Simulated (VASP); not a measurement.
# TiAs (P4/mmm) in VASP: a series of runs, part 2 of 2

VASP 6.6.1. Earlier steps stand in the parts before.

### Step 3. Single point, PBE

This run uses another cell than the first one, of 18.43 Å³/atom.

INCAR

```
SYSTEM = TiAs
PREC = Accurate
ENCUT = 500
EDIFF = 1E-6
ISMEAR = -1
SIGMA = 0.05
LREAL = .False.
LASPH = .True.
NELM = 120
ALGO = Normal
ISIF = 2
LWAVE = .False.
LCHARG = .True.
GGA = PE
LELF = .True.
LVHAR = .True.
NBANDS = 16
GGA_COMPAT = .False.
```

KPOINTS

```
regular mesh
0
Gamma
  8 8 9
  0 0 0
```

POSCAR

```
TiAs
1.0
    3.6100812220      0.0000000000      0.0000000000
    0.0000000000      3.6100812220      0.0000000000
    0.0000000000      0.0000000000      2.8279253104
Ti As
1 1
Direct
    0.0000000000      0.0000000000      0.0000000000
    0.5000000000      0.5000000000      0.0000000000
```

Potentials or basis: VASP PAW PBE potentials, release 64 (Ti_sv, As).

The run is started by

```
> cat potpaw_PBE.64/Ti_sv/POTCAR potpaw_PBE.64/As/POTCAR > POTCAR
> mpirun -np 1 vasp_std > vasp.out
```

OUTCAR:

```text
SYSTEM = TiAs
   PREC = Accurate
   ENCUT = 500
   EDIFF = 1E-6
   ISMEAR = -1
   LREAL = .False.
   LASPH = .True.
   NELM = 120
   ISIF = 2
   GGA = PE

 ion  position               nearest neighbor table
   1  0.000  0.000  0.000-   2 2.55   2 2.55   2 2.55   2 2.55
   2  0.500  0.500  0.000-   1 2.55   1 2.55   1 2.55   1 2.55

  LATTYP: Found a simple tetragonal cell.
 ALAT       =     3.6100812220
 C/A-ratio  =     0.7833411872

  Lattice vectors:

 A1 = (   3.6100812220,   0.0000000000,   0.0000000000)
 A2 = (   0.0000000000,   3.6100812220,   0.0000000000)
 A3 = (   0.0000000000,   0.0000000000,   2.8279253104)

Analysis of symmetry for initial positions (statically):
=====================================================================
 Subroutine PRICEL returns:
 Original cell was already a primitive cell.

 Routine SETGRP: Setting up the symmetry group for a
 simple tetragonal supercell.

 Subroutine GETGRP returns: Found 16 space group operations
 (whereof 16 operations were pure point group operations)
 out of a pool of 16 trial point group operations.

[... 160 lines left out ...]
  energy without entropy =      -12.95061245  energy(sigma->0) =      -12.96055498

 E-fermi :   7.4200     XC(G=0): -10.9072

 val. band max:        7.4130574581   @ k =   0.2500   0.2500   0.3333
 cond. band min:       7.4204307769   @ k =   0.5000   0.5000   0.2222
 fundamental gap:      0.0073733188
 Fermi energy:         7.4200492510

 k-point     1 :       0.0000    0.0000    0.0000
  band No.  band energies     occupation
      1     -49.7928      2.00000
      2     -26.1320      2.00000
      3     -26.1320      2.00000
      4     -25.6984      2.00000
      5      -5.8129      2.00000
      6       5.7454      2.00000
[... 433 lines left out ...]
      3     -26.1241      2.00000
      4     -25.7482      2.00000
      5      -4.4518      2.00000
      6       1.3972      2.00000
[... 8 lines left out ...]
     15      14.1955      0.00000
     16      17.7577      0.00000

 [... further k-points ...]

------------------------ aborting loop because EDIFF is reached ----------------------------------------

  FORCE on cell =-STRESS in cart. coord.  units (eV):
  Direction    XX          YY          ZZ          XY          YZ          ZX
  --------------------------------------------------------------------------------------
  -------------------------------------------------------------------------------------
  Total        0.4238176      0.4238176      1.1565154      0.0000000      0.0000000      0.0000000
  in kB       18.4241597     18.4241597     50.2759301      0.0000000      0.0000000      0.0000000
  external PRESSURE =      29.0414165 kB  Pullay stress =       0.0000000 kB

 VOLUME and BASIS-vectors are now :
 -----------------------------------------------------------------------------
  energy-cutoff  :      500.00
  volume of cell :       36.86
      direct lattice vectors                 reciprocal lattice vectors
     3.610081222  0.000000000  0.000000000     0.277002078  0.000000000  0.000000000
     0.000000000  3.610081222  0.000000000     0.000000000  0.277002078  0.000000000
     0.000000000  0.000000000  2.827925310     0.000000000  0.000000000  0.353616129

 POSITION                                       TOTAL-FORCE (eV/Angst)
 -----------------------------------------------------------------------------------
      0.00000      0.00000      0.00000         0.000000      0.000000      0.000000
      1.80504      1.80504      0.00000         0.000000      0.000000      0.000000
 -----------------------------------------------------------------------------------
    total drift:                               -0.000000     -0.000000     -0.000000

  FREE ENERGIE OF THE ION-ELECTRON SYSTEM (eV)
  ---------------------------------------------------
  free  energy   TOTEN  =       -12.9704975158 eV

  energy  without entropy=      -12.9506124514  energy(sigma->0) =      -12.96055498
```

OSZICAR:

```text
N       E                     dE             d eps       ncg     rms          rms(c)
DAV:   1     0.123348775751E+03    0.12335E+03   -0.77130E+03  2408   0.105E+03
DAV:   2    -0.684337729543E+01   -0.13019E+03   -0.12450E+03  2568   0.298E+02
DAV:   3    -0.143613331575E+02   -0.75180E+01   -0.73599E+01  3584   0.684E+01
DAV:   4    -0.145350816627E+02   -0.17375E+00   -0.17353E+00  2784   0.952E+00
DAV:   5    -0.145409710911E+02   -0.58894E-02   -0.58892E-02  3520   0.145E+00    0.961E+00
DAV:   6    -0.132903423585E+02    0.12506E+01   -0.75109E+00  2944   0.287E+01    0.436E+00
DAV:   7    -0.129839631817E+02    0.30638E+00   -0.10533E+00  2696   0.119E+01    0.233E+00
DAV:   8    -0.129869859804E+02   -0.30228E-02   -0.19270E-01  2856   0.480E+00    0.103E+00
DAV:   9    -0.129702211101E+02    0.16765E-01   -0.56123E-02  2776   0.292E+00    0.184E-01
DAV:  10    -0.129707011418E+02   -0.48003E-03   -0.22831E-03  2744   0.442E-01    0.119E-01
DAV:  11    -0.129704974368E+02    0.20371E-03   -0.52755E-04  3112   0.262E-01    0.266E-02
DAV:  12    -0.129704993195E+02   -0.18827E-05   -0.53599E-05  3144   0.751E-02    0.121E-02
DAV:  13    -0.129704975304E+02    0.17891E-05   -0.45584E-06  2792   0.248E-02    0.388E-03
DAV:  14    -0.129704975158E+02    0.14590E-07   -0.30434E-07  1488   0.547E-03
   1 F= -.12970498E+02 E0= -.12960555E+02  d E =-.198851E-01
```

Run time: 30 s. Hardware: 1 thread of Intel Xeon 8481C, shared host; peak memory 0.18 GiB.

What came out:

- Free energy: -12.9705 eV
- Pressure: 2.9 GPa
- Band gap on the k mesh: zero (an odd number of electrons rules out a gap without spin polarisation)

Caveat: an odd number of electrons without spin polarisation forces a metal; a magnetic or distorted state may lie lower.

### Step 4. Single point, PBE+D3(BJ)

This run uses another cell than the first one, of 18.17 Å³/atom.

INCAR

```
PREC = Accurate ; ENCUT = 500
EDIFF = 1E-6 ; ISMEAR = -1
SIGMA = 0.05 ; LREAL = F
LASPH = T ; NELM = 120
ALGO = Normal ; ISIF = 2
LWAVE = F ; LCHARG = T
GGA = PE ; IVDW = 12
LELF = T ; LVHAR = T
NBANDS = 16 ; GGA_COMPAT = F
```

KPOINTS

```
Automatic mesh
0
Gamma
  8 8 9
```

POSCAR

```
TiAs
1.0
    3.5796995949      0.0000000000      0.0000000000
    0.0000000000      3.5796995949      0.0000000000
    0.0000000000      0.0000000000      2.8360154576
Ti As
1 1
Direct
    0.0000000000      0.0000000000      0.0000000000
    0.5000000000      0.5000000000      0.0000000000
```

The run is started by

```
> cat potpaw_PBE.64/Ti_sv/POTCAR potpaw_PBE.64/As/POTCAR > POTCAR
> mpirun -np 1 vasp_std > vasp.out
```

Run time: 30 s. Hardware: 1 thread of Intel Xeon 8481C, shared host; peak memory 0.19 GiB.

It converged, with:

```yaml
Free_energy: -14.0334 eV
Pressure: 0.1 GPa
Band_gap_on_the_k_mesh: zero (an odd number of electrons rules out a gap without spin polarisation)
Dispersion_energy_per_atom: -0.536 eV
```

Stress tensor (GPa, compression positive):
```
0.16 0.00 0.00
0.00 0.16 0.00
0.00 0.00 0.03
```

Levels at points of the mesh, in eV from the Fermi level:
| k point | band 4 | band 5 | band 6 | band 7 | band 8 | band 9 | band 10 | band 11 | band 12 | band 13 |
| --- | --- | --- | --- | --- | --- | --- | --- | --- | --- | --- |
| (0.00, 0.00, 0.00) | -33.11 | -13.31 | -1.73 | -1.61 | -1.32 | -1.32 | 0.24 | 2.05 | 2.05 | 3.48 |
| (0.50, 0.00, 0.00) | -33.11 | -12.11 | -6.49 | -3.39 | -1.26 | 1.09 | 1.32 | 2.10 | 4.29 | 5.33 |
| (0.50, 0.50, 0.00) | -33.10 | -11.93 | -4.70 | -4.70 | -1.39 | 1.57 | 1.71 | 1.71 | 1.97 | 2.10 |

Caveat: an odd number of electrons without spin polarisation forces a metal; a magnetic or distorted state may lie lower.

### Step 5. Single point, PBE

INCAR

```
ALGO = Normal
EDIFF = 1E-6
ENCUT = 500
GGA = PE
GGA_COMPAT = False
ISIF = 2
ISMEAR = 0
LASPH = True
LCHARG = True
LELF = True
LREAL = False
LVHAR = True
LWAVE = False
NBANDS = 16
NELM = 120
PREC = Accurate
SIGMA = 0.019000000000000003
```

KPOINTS

```
k-points
0
Gamma
  8 8 9
```

POSCAR

```
TiAs
1.0
    3.5863300000      0.0000000000      0.0000000000
    0.0000000000      3.5863300000      0.0000000000
    0.0000000000      0.0000000000      2.8093200000
Ti As
1 1
Direct
    0.0000000000      0.0000000000      0.0000000000
    0.5000000000      0.5000000000      0.0000000000
```

The run is started by

```
> cat potpaw_PBE.64/Ti_sv/POTCAR potpaw_PBE.64/As/POTCAR > POTCAR
> mpirun -np 1 vasp_std > vasp.out
```

Wall time 27 s (1 thread of Intel Xeon 8481C, shared host); peak memory 0.17 GiB.

It converged, with:

- Free energy: -12.9410 eV
- Pressure: 5.1 GPa
- Band gap on the k mesh: zero (an odd number of electrons rules out a gap without spin polarisation)

Stress tensor (GPa, compression positive):
```
4.33 0.00 0.00
0.00 4.33 0.00
0.00 0.00 6.59
```

Levels at points of the mesh, in eV from the Fermi level:
```
           k point  band 4  band 5  band 6  band 7  band 8  band 9  band 10  band 11  band 12  band 13
(0.00, 0.00, 0.00)  -33.08  -13.36   -1.75   -1.64   -1.39   -1.39     0.23     2.10     2.10     3.39
(0.50, 0.00, 0.00)  -33.08  -12.18   -6.53   -3.42   -1.30    1.20     1.31     2.15     4.22     5.28
(0.50, 0.50, 0.00)  -33.08  -12.00   -4.75   -4.75   -1.45    1.56     1.77     1.77     1.93     2.07
```

Caveat: the cell stands under pressure; an odd number of electrons without spin polarisation forces a metal; a magnetic or distorted state may lie lower.

### Step 6. Single point, PBE

This run uses another cell than the first one, of 17.34 Å³/atom.

INCAR

```
SYSTEM = TiAs
PREC = Accurate ; ENCUT = 500
EDIFF = 1E-6 ; ISMEAR = -1
SIGMA = 0.05 ; LREAL = .False.
LASPH = .True. ; NELM = 120
ALGO = Normal ; ISIF = 2
LWAVE = .False. ; LCHARG = .False.
GGA = PE ; NBANDS = 16
GGA_COMPAT = .False.
```

KPOINTS

```
Automatic mesh
0
Gamma
  8 8 9
  0 0 0
```

POSCAR

```
TiAs
1.0
    3.5378601394      0.0000000000      0.0000000000
    0.0000000000      3.5378601394      0.0000000000
    0.0000000000      0.0000000000      2.7713515619
Ti As
1 1
Direct
    0.0000000000      0.0000000000      0.0000000000
    0.5000000000      0.5000000000      0.0000000000
```

Potentials or basis: VASP PAW PBE potentials, release 64 (Ti_sv, As).

The run is started by

```
> cat potpaw_PBE.64/Ti_sv/POTCAR potpaw_PBE.64/As/POTCAR > POTCAR
> mpirun -np 1 vasp_std > vasp.out
```

It took 31 s on 1 thread of Intel Xeon 8481C, shared host; peak memory 0.17 GiB.

The run converged. Its results:

* Free energy: -12.8833 eV
* Pressure: 10.2 GPa
* Band gap on the k mesh: zero (an odd number of electrons rules out a gap without spin polarisation)

Levels at points of the mesh, in eV from the Fermi level:
| k point | band 6 | band 7 | band 8 | band 9 | band 10 | band 11 |
| --- | --- | --- | --- | --- | --- | --- |
| (0.00, 0.00, 0.00) | -1.86 | -1.66 | -1.36 | -1.36 | 0.27 | 2.23 |
| (0.50, 0.00, 0.00) | -6.71 | -3.52 | -1.33 | 1.28 | 1.41 | 2.29 |
| (0.50, 0.50, 0.00) | -4.85 | -4.85 | -1.46 | 1.68 | 1.88 | 1.88 |

Caveat: the cell stands under pressure; an odd number of electrons without spin polarisation forces a metal; a magnetic or distorted state may lie lower.

### Step 7. The runs side by side

| level | cell | smearing | gap on the mesh (eV) | pressure (GPa) |
| --- | --- | --- | --- | --- |
| PBE | a = 3.586, b = 3.586, c = 2.809 Å, 2 atoms | gaussian 0.017 eV | none | 5.1 |
| PBE | a = 3.610, b = 3.610, c = 2.828 Å, 2 atoms | fermi-dirac 0.05 eV | none | 2.9 |
| PBE+D3(BJ) | a = 3.580, b = 3.580, c = 2.836 Å, 2 atoms | fermi-dirac 0.05 eV | none | 0.1 |
| PBE | a = 3.586, b = 3.586, c = 2.809 Å, 2 atoms | gaussian 0.019 eV | none | 5.1 |
| PBE | a = 3.538, b = 3.538, c = 2.771 Å, 2 atoms | fermi-dirac 0.05 eV | none | 10.2 |

Alike in all rows: task single point; potentials or basis VASP PAW PBE potentials, release 64 (Ti_sv, As); no spin polarisation; k mesh 8 × 8 × 9; cutoff (eV) 500.

Caveats: an odd number of electrons without spin polarisation forces a metal; a magnetic or distorted state may lie lower; the cell stands under pressure (at least some runs).

Total energies depend on the potentials used, so only differences within one code and one set of settings carry meaning.

The gap in the log of VASP goes by the Fermi energy; the results here count the filled bands.